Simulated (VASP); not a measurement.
Output of a VASP run:

### OSZICAR
```
       N       E                     dE             d eps       ncg     rms          rms(c)
DAV:   1     0.158700952994E+03    0.15870E+03   -0.88575E+03 11688   0.107E+03
DAV:   2    -0.103204494596E+02   -0.16902E+03   -0.16701E+03 13696   0.320E+02
DAV:   3    -0.229716967993E+02   -0.12651E+02   -0.12408E+02 16688   0.875E+01
DAV:   4    -0.232925032223E+02   -0.32081E+00   -0.32072E+00 16248   0.138E+01
DAV:   5    -0.233021988698E+02   -0.96956E-02   -0.96953E-02 17760   0.203E+00    0.156E+01
DAV:   6    -0.208131450215E+02    0.24891E+01   -0.37989E+01 15880   0.512E+01    0.113E+01
DAV:   7    -0.200549123020E+02    0.75823E+00   -0.18150E+01 16976   0.308E+01    0.602E+00
DAV:   8    -0.198792622454E+02    0.17565E+00   -0.36371E+00 14800   0.152E+01    0.282E+00
DAV:   9    -0.198160441765E+02    0.63218E-01   -0.51259E-01 15272   0.583E+00    0.566E-01
DAV:  10    -0.198164346378E+02   -0.39046E-03   -0.13653E-02 12872   0.100E+00    0.322E-01
DAV:  11    -0.198178173608E+02   -0.13827E-02   -0.10203E-02 18104   0.705E-01    0.286E-01
DAV:  12    -0.198165036638E+02    0.13137E-02   -0.83190E-03 17488   0.644E-01    0.485E-02
DAV:  13    -0.198165488764E+02   -0.45213E-04   -0.13498E-04 12992   0.900E-02    0.352E-02
DAV:  14    -0.198165295236E+02    0.19353E-04   -0.11304E-04 18520   0.771E-02    0.745E-03
DAV:  15    -0.198165299199E+02   -0.39630E-06   -0.31257E-06 12296   0.135E-02
   1 F= -.19816530E+02 E0= -.19808000E+02  d E =-.170600E-01
```

### OUTCAR
```
------------------------ aborting loop because EDIFF is reached ----------------------------------------
  FORCE on cell =-STRESS in cart. coord.  units (eV):
  Direction    XX          YY          ZZ          XY          YZ          ZX
  --------------------------------------------------------------------------------------
  Total        1.7769661      2.3127238      2.1480427     -0.2637414     -0.7488765     -0.8459484
  in kB       52.7952877     68.7131370     63.8203112     -7.8359989    -22.2498062    -25.1338986
  external PRESSURE =      61.7762453 kB  Pullay stress =       0.0000000 kB
  volume of cell :       53.93
      direct lattice vectors                 reciprocal lattice vectors
     1.669877000 -2.892312000  0.000000000     0.299423251 -0.172872083  0.000000000
     1.669877000  2.892312000  0.000000000     0.299423251  0.172872083  0.000000000
     0.000000000  0.000000000  5.582580000     0.000000000  0.000000000  0.179128647
  FREE ENERGIE OF THE ION-ELECTRON SYSTEM (eV)
  ---------------------------------------------------
  free  energy   TOTEN  =       -19.8165299199 eV

  energy  without entropy=      -19.7994699148  energy(sigma->0) =      -19.80799992
```
(Selected blocks of OUTCAR.)

File POSCAR:
```
TiS2
1
    1.6698770000    -2.8923120000     0.0000000000
    1.6698770000     2.8923120000     0.0000000000
    0.0000000000     0.0000000000     5.5825800000
Ti S
1 2
Direct
  0.0174590000   0.0106740000   0.0016430000
  0.3314140000   0.6819440000   0.2525080000
  0.6511270000   0.3073820000   0.7458490000
```

**Question.** Reconstruct the remaining input files.

**Answer.** This is not unique; one that fits is the input of the run itself, PBE GGA, plane waves, VASP's PBE PAW potentials (set 64).

### KPOINTS
```
Regular mesh
0
gamma
  11 11 6
0 0 0
```

### INCAR
```
SIGMA = 0.1   ! width (eV)
ISIF = 2
LWAVE = .False.
PREC = Accurate
SYSTEM = TiS2
ISMEAR = -1   ! Fermi-Dirac
LCHARG = .False.
LMAXMIX = 4   ! l cut-off of mixed one-centre charges
GGA = PE   ! PBE
LASPH = .True.
NELM = 100
EDIFF = 1E-6   ! SCF stop (eV)
ENCUT = 300
LREAL = .False.
ALGO = Normal   ! blocked Davidson
```

POTCAR, in this order: Ti_sv S (PBE.64 set). Program: vasp_std.

At this cut-off the stress carries a Pulay error, which pulls relaxed volumes low.

The structure is a typed TiS2 crystal. The cell was not relaxed at this level, atoms are displaced from their ideal sites.
